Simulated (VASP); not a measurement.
# PdS2 (R3m) in VASP: single point with PBE

Aim: the single point of PdS2 with PBE.

Everything below comes from runs of VASP 6.6.1. Logs are shortened: lines on timing, memory, paths and dates and some standing lists are left out, and cuts for length are marked.

## (1) The cell of the first run

It takes space group R3m (No. 160, trigonal). The conventional cell has a = 3.445 Å, b = 3.445 Å, c = 14.678 Å, α = 90.00°, β = 90.00°, γ = 120.00°. Within 3.2 Å of Pd (site symmetry 3m) lie 6 S at 2.44 to 2.48 Å. S (site symmetry 3m) has 3 Pd at 2.48 Å and 4 S at 2.82 to 2.89 Å within 3.3 Å. S (site symmetry 3m) has 3 Pd at 2.44 Å and 4 S at 2.82 to 2.89 Å within 3.2 Å.

## (2) Single point, PBE

Input file INCAR:

```
PREC = Accurate
ENCUT = 500
EDIFF = 1E-6
ISMEAR = -1
SIGMA = 0.02
LREAL = F
LASPH = T
NELM = 120
ALGO = Normal
ISIF = 2
LWAVE = F
LCHARG = F
GGA = PE
NBANDS = 18
GGA_COMPAT = F
```

Input file KPOINTS:

```
regular mesh
0
Gamma
  6 6 6
```

Input file POSCAR:

```
PdS2
1.0
    1.7223704982      0.9944110708      4.8926904123
   -1.7223704982      0.9944110708      4.8926904123
    0.0000000000     -1.9888221416      4.8926904123
Pd S
1 2
Direct
   -0.0018610676     -0.0018610676     -0.0018610676
    0.4327826042      0.4327826042      0.4327826042
    0.2357451299      0.2357451299      0.2357451299
```

Potentials or basis: VASP PAW PBE potentials, release 64 (Pd, S).

Launch:

```sh
$ cat potpaw_PBE.64/Pd/POTCAR potpaw_PBE.64/S/POTCAR > POTCAR
$ mpirun -np 1 vasp_std > vasp.out
```

OUTCAR:

```text
PREC = Accurate
   ENCUT = 500
   EDIFF = 1E-6
   ISMEAR = -1
   LREAL = F
   LASPH = T
   NELM = 120
   ISIF = 2
   GGA = PE

 ion  position               nearest neighbor table
   1  0.998  0.998  0.998-   3 2.44   3 2.44   3 2.44   2 2.48   2 2.48   2 2.48
   2  0.433  0.433  0.433-   1 2.48   1 2.48   1 2.48
   3  0.236  0.236  0.236-   1 2.44   1 2.44   1 2.44

  LATTYP: Found a trigonal (rhomboedric) cell.
 ALAT       =     5.2814612544
 COS(alpha) =     0.7872963436

  Lattice vectors:

 A1 = (   1.7223704982,   0.9944110708,   4.8926904123)
 A2 = (  -1.7223704982,   0.9944110708,   4.8926904123)
 A3 = (   0.0000000000,  -1.9888221416,   4.8926904123)

Analysis of symmetry for initial positions (statically):
=====================================================================
 Subroutine PRICEL returns:
 Original cell was already a primitive cell.

 Routine SETGRP: Setting up the symmetry group for a
 trigonal (rhombohedral) supercell.

 Subroutine GETGRP returns: Found  6 space group operations
 (whereof  6 operations were pure point group operations)
 out of a pool of 12 trial point group operations.

The static configuration has the point symmetry C_3v.

Analysis of symmetry for dynamics (positions and initial velocities):
=====================================================================
 Subroutine PRICEL returns:
 Original cell was already a primitive cell.

 Routine SETGRP: Setting up the symmetry group for a
 trigonal (rhombohedral) supercell.

 Subroutine GETGRP returns: Found  6 space group operations
 (whereof  6 operations were pure point group operations)
 out of a pool of 12 trial point group operations.

The dynamic configuration has the point symmetry C_3v.

 Subroutine INISYM returns: Found  6 space group operations
 (whereof  6 operations are pure point group operations),
 and found     1 'primitive' translations

----------------------------------------------------------------------------------------

                                     Primitive cell

  volume of cell :      50.2796

  direct lattice vectors                    reciprocal lattice vectors
     1.722370498  0.994411071  4.892690412     0.290297587  0.167603390  0.068128842
    -1.722370498  0.994411071  4.892690412    -0.290297587  0.167603390  0.068128842
     0.000000000 -1.988822142  4.892690412     0.000000000 -0.335206780  0.068128842

  length of vectors
     5.281461254  5.281461254  5.281461254     0.342060119  0.342060119  0.342060119

  position of ions in fractional coordinates (direct lattice)
     0.998138932  0.998138932  0.998138932
     0.432782604  0.432782604  0.432782604
     0.235745130  0.235745130  0.235745130

  ion indices of the primitive-cell ions
   primitive index   ion index
                 1           1
                 2           2
                 3           3

----------------------------------------------------------------------------------------

 KPOINTS: regular mesh

Automatic generation of k-mesh.
 Grid dimensions read from file:
 generate k-points for:    6    6    6

 Generating k-lattice:

  Cartesian coordinates                     Fractional coordinates (reciprocal lattice)
     0.048382931  0.027933898  0.011354807     0.166666667  0.000000000  0.000000000
    -0.048382931  0.027933898  0.011354807     0.000000000  0.166666667  0.000000000
     0.000000000 -0.055867797  0.011354807     0.000000000  0.000000000  0.166666667

  Length of vectors
     0.057010020  0.057010020  0.057010020

  Shift w.r.t. Gamma in fractional coordinates (k-lattice)
     0.000000000  0.000000000  0.000000000

 Subroutine IBZKPT returns following result:
 ===========================================

 Found     32 irreducible k-points:

 Following reciprocal coordinates:
            Coordinates               Weight
  0.000000  0.000000  0.000000      1.000000
  0.166667 -0.000000 -0.000000      6.000000
  0.333333 -0.000000 -0.000000      6.000000
  0.500000 -0.000000  0.000000      3.000000
  0.166667  0.166667 -0.000000      6.000000
  0.333333  0.166667  0.000000     12.000000
[... 16 lines left out ...]
  0.500000  0.500000  0.166667      6.000000
 -0.333333  0.500000  0.166667     12.000000
 [... further k-points ...]
   k-points           NKPTS =     32   k-points in BZ     NKDIM =     32   number of bands    NBANDS=     18
   number of dos      NEDOS =    301   number of ions     NIONS =      3
   total plane-waves  NPLWV =  64000
   dimension x,y,z NGX =    40 NGY =   40 NGZ =   40
   dimension x,y,z NGXF=    80 NGYF=   80 NGZF=   80
   ions per type =               1   2
   NGX,Y,Z   is equivalent  to a cutoff of  12.59, 12.59, 12.59 a.u.
   NGXF,Y,Z  is equivalent  to a cutoff of  25.18, 25.18, 25.18 a.u.
 SYSTEM =  unknown system
   PREC   = accura    normal or accurate (medium, high low for compatibility)
   ISTART =      0    job   : 0-new  1-cont  2-samecut
   ICHARG =      2    charge: 1-file 2-atom 10-const
   ISPIN  =      1    spin polarized calculation?
   LNONCOLLINEAR =      F non collinear calculations
   LSORBIT =      F    spin-orbit coupling
   LASPH  =      T    aspherical Exc in radial PAW
   ENCUT  =  500.0 eV  36.75 Ry    6.06 a.u.   9.63  9.63  9.63*2*pi/ulx,y,z
   NELM   =    120;   NELMIN=  2; NELMDL= -5     # of ELM steps
   EDIFF  = 0.1E-05   stopping-criterion for ELM
   LREAL  =      F    real-space projection
   EDIFFG = 0.1E-04   stopping-criterion for IOM
   NSW    =      0    number of steps for IOM
   IBRION =     -1    ionic relax: 0-MD 1-quasi-New 2-CG
   NFREE  =      0    steps in history (QN), initial steepest desc. (CG)
   ISIF   =      2    stress and relaxation
   ISYM   =      2    0-nonsym 1-usesym 2-fastsym
   POTIM  = 0.5000    time-step for ionic-motion
   TEBEG  =    0.0;   TEEND  =   0.0 temperature during run
   PSTRESS=    0.0 pullay stress
   NELECT =      22.0000    total number of electrons
   NUPDOWN=      -1.0000    fix difference up-down
   EMIN   =  10.00;   EMAX   =-10.00  energy-range for DOS
   EFERMI =   0.00;   METHOD = LEGACY
   ISMEAR =    -1;   SIGMA  =   0.02  broadening in eV -4-tet -1-fermi 0-gaus
   EFERMI_NEDOS =   21; number of points for ismear=-14 and -15
   IALGO  =     38    algorithm
   IMIX   =      4    mixing-type and parameters
     AMIX     =   0.40;   BMIX     =  1.00
     AMIX_MAG =   1.60;   BMIX_MAG =  1.00
  volume/ion in A,a.u.               =      16.76       113.10
  Fermi-wavevector in a.u.,A,eV,Ry     =   1.242850  2.348645 21.016579  1.544675
  Thomas-Fermi vector in A             =   2.377186
   LORBIT       =      0    0 simple, 1 ext, 2 COOP (PROOUT), +10 PAW based schemes
   GGA     = PE    functional components
   LHFCALC =     F    Hartree Fock is set to
   AEXX    =    0.0000 exact exchange contribution
   IVDW    =     0    specifies the selected vdW correction
   LEPSILON=     F    determine dielectric tensor
   LRPA    =     F    only Hartree local field effects (RPA)
 non-spin polarized calculation
  energy-cutoff  :      500.00
  volume of cell :       50.28
 maximum number of plane-waves:      1299
 NGX is ok and might be reduce to    40
   NGX = 19   NGY = 19   NGZ = 19

 number of electron      21.9999998 magnetization

 Free energy of the ion-electron system (eV)
  ---------------------------------------------------
  ext. energy  EPLUGINS =         0.00000000
  ---------------------------------------------------
  free energy    TOTEN  =       -12.91842098 eV

  energy without entropy =      -12.91641680  energy(sigma->0) =      -12.91741889

 E-fermi :   7.4586     XC(G=0): -11.1860

 val. band max:        7.4121647975   @ k =   0.5000   0.3333   0.3333
 cond. band min:       7.5008511324   @ k =   0.3333  -0.0000  -0.0000
 fundamental gap:      0.0886863350
 Fermi energy:         7.4585510523

 k-point     1 :       0.0000    0.0000    0.0000
  band No.  band energies     occupation
      1      -7.8453      2.00000
      2      -4.4497      2.00000
      3       0.2753      2.00000
      4       2.8996      2.00000
      5       2.8996      2.00000
      6       3.4002      2.00000
[... 10 lines left out ...]
     17      16.3763      0.00000
     18      17.8415      0.00000

 k-point     2 :       0.1667   -0.0000   -0.0000
  band No.  band energies     occupation
      1      -7.5382      2.00000
      2      -4.4808      2.00000
      3       0.5624      2.00000
      4       2.6353      2.00000
      5       2.9773      2.00000
      6       3.3109      2.00000
[... 10 lines left out ...]
     17      16.6174      0.00000
     18      16.8286      0.00000

 k-point     3 :       0.3333   -0.0000   -0.0000
  band No.  band energies     occupation
      1      -6.7765      2.00000
      2      -4.5871      2.00000
      3       0.8414      2.00000
      4       1.8599      2.00000
      5       2.5787      2.00000
      6       3.3371      2.00000
[... 10 lines left out ...]
     17      18.1057      0.00000
     18      18.2588      0.00000

 k-point     4 :       0.5000   -0.0000    0.0000
  band No.  band energies     occupation
      1      -6.2417      2.00000
      2      -4.7313      2.00000
      3       0.7322      2.00000
      4       1.3588      2.00000
      5       2.3782      2.00000
      6       3.2176      2.00000
[... 10 lines left out ...]
     17      18.8008      0.00000
     18      19.1176      0.00000

 k-point     5 :       0.1667    0.1667   -0.0000
  band No.  band energies     occupation
      1      -7.4928      2.00000
      2      -4.6105      2.00000
      3       0.7318      2.00000
      4       2.7364      2.00000
      5       2.9762      2.00000
      6       3.2466      2.00000
[... 10 lines left out ...]
     17      16.9584      0.00000
     18      17.5054      0.00000

 k-point     6 :       0.3333    0.1667    0.0000
  band No.  band energies     occupation
      1      -6.9138      2.00000
      2      -4.7305      2.00000
      3       1.0719      2.00000
      4       2.2252      2.00000
      5       2.5738      2.00000
      6       3.5787      2.00000
[... 10 lines left out ...]
     17      16.6283      0.00000
     18      17.5753      0.00000

 k-point     7 :       0.5000    0.1667   -0.0000
  band No.  band energies     occupation
      1      -6.1928      2.00000
      2      -4.8319      2.00000
      3       1.1342      2.00000
      4       1.4095      2.00000
      5       2.1150      2.00000
      6       3.6384      2.00000
[... 10 lines left out ...]
     17      17.7660      0.00000
     18      17.9282      0.00000

 k-point     8 :      -0.3333    0.1667    0.0000
  band No.  band energies     occupation
      1      -6.2879      2.00000
      2      -4.6810      2.00000
      3       0.8477      2.00000
      4       1.5374      2.00000
      5       2.3845      2.00000
      6       3.8214      2.00000
[... 10 lines left out ...]
     17      17.2288      0.00000
     18      18.6416      0.00000
[... 229 lines left out ...]
     17      17.0154      0.00000
     18      17.2955      0.00000

 k-point    20 :       0.5000    0.3333    0.1667
  band No.  band energies     occupation
      1      -6.5857      2.00000
      2      -5.3057      2.00000
      3       1.8072      2.00000
      4       1.9884      2.00000
      5       2.7290      2.00000
      6       3.3171      2.00000
[... 10 lines left out ...]
     17      16.1097      0.00000
     18      17.8930      0.00000

 k-point    21 :      -0.3333    0.3333    0.1667
  band No.  band energies     occupation
      1      -5.9505      2.00000
      2      -5.1793      2.00000
      3       1.1535      2.00000
      4       1.7561      2.00000
      5       2.4004      2.00000
      6       3.1720      2.00000
[... 10 lines left out ...]
     17      17.2199      0.00000
     18      17.8840      0.00000

 k-point    22 :      -0.1667    0.3333    0.1667
  band No.  band energies     occupation
      1      -6.2166      2.00000
      2      -4.8092      2.00000
      3       0.8964      2.00000
      4       1.7342      2.00000
      5       2.7668      2.00000
      6       3.3698      2.00000
[... 10 lines left out ...]
     17      17.1946      0.00000
     18      18.2599      0.00000

 k-point    23 :       0.5000    0.5000    0.1667
  band No.  band energies     occupation
      1      -6.2169      2.00000
      2      -5.4979      2.00000
      3       1.5757      2.00000
      4       1.9945      2.00000
      5       2.9699      2.00000
      6       3.2353      2.00000
[... 10 lines left out ...]
     17      16.3459      0.00000
     18      17.6382      0.00000

 k-point    24 :      -0.3333    0.5000    0.1667
  band No.  band energies     occupation
      1      -5.7067      2.00000
      2      -5.4746      2.00000
      3       1.2780      2.00000
      4       1.8753      2.00000
      5       2.7744      2.00000
      6       3.1087      2.00000
[... 10 lines left out ...]
     17      16.6839      0.00000
     18      18.0259      0.00000

 [... further k-points ...]

------------------------ aborting loop because EDIFF is reached ----------------------------------------

  FORCE on cell =-STRESS in cart. coord.  units (eV):
  Direction    XX          YY          ZZ          XY          YZ          ZX
  --------------------------------------------------------------------------------------
  -------------------------------------------------------------------------------------
  Total        1.0857893      1.0857893      0.4251285      0.0000000      0.0000000      0.0000000
  in kB       34.5990867     34.5990867     13.5468815      0.0000000      0.0000000      0.0000000
  external PRESSURE =      27.5816849 kB  Pullay stress =       0.0000000 kB

 VOLUME and BASIS-vectors are now :
 -----------------------------------------------------------------------------
  energy-cutoff  :      500.00
  volume of cell :       50.28
      direct lattice vectors                 reciprocal lattice vectors
     1.722370498  0.994411071  4.892690412     0.290297587  0.167603390  0.068128842
    -1.722370498  0.994411071  4.892690412    -0.290297587  0.167603390  0.068128842
     0.000000000 -1.988822142  4.892690412     0.000000000 -0.335206780  0.068128842

 POSITION                                       TOTAL-FORCE (eV/Angst)
 -----------------------------------------------------------------------------------
      0.00000      0.00000     14.65075         0.000000     -0.000000      0.103772
      0.00000      0.00000      6.35241         0.000000     -0.000000     -0.091033
      0.00000      0.00000      3.46028         0.000000      0.000000     -0.012739
 -----------------------------------------------------------------------------------
    total drift:                                0.000000      0.000000      0.000223

  FREE ENERGIE OF THE ION-ELECTRON SYSTEM (eV)
  ---------------------------------------------------
  free  energy   TOTEN  =       -12.9184209773 eV

  energy  without entropy=      -12.9164168022  energy(sigma->0) =      -12.91741889
```

Wall time 67 s (1 thread of AMD EPYC 7R43 (Zen 3), shared host); peak memory 0.2 GiB.

Results:

```
Free energy            : -12.9184 eV
Pressure               : 2.8 GPa
Largest force          : 0.104 eV/Å
Band gap on the k mesh : zero (bands 11 and 12 overlap by 0.99 eV)
```

Forces on the atoms (eV/Å):
```
Pd   0.000  0.000  0.104
S    0.000  0.000 -0.091
S    0.000  0.000 -0.013
```

Levels at points of the mesh, in eV from the Fermi level:
```tsv
k point	band 7	band 8	band 9	band 10	band 11	band 12	band 13	band 14	band 15	band 16
(0.00, 0.00, 0.00)	-4.06	-2.47	-0.32	-0.32	0.94	0.98	0.98	4.59	7.04	8.92
(0.50, 0.00, 0.00)	-3.00	-2.75	-1.90	-1.59	-0.89	-0.05	1.32	4.42	6.54	7.10
(0.50, 0.50, 0.00)	-3.57	-3.13	-2.13	-1.99	-1.55	0.43	1.90	5.57	7.65	8.02
(0.50, 0.50, 0.50)	-3.96	-2.76	-1.31	-0.09	-0.09	0.80	0.80	4.99	7.98	8.10
```

The gap in the log of VASP goes by the Fermi energy; the results here count the filled bands.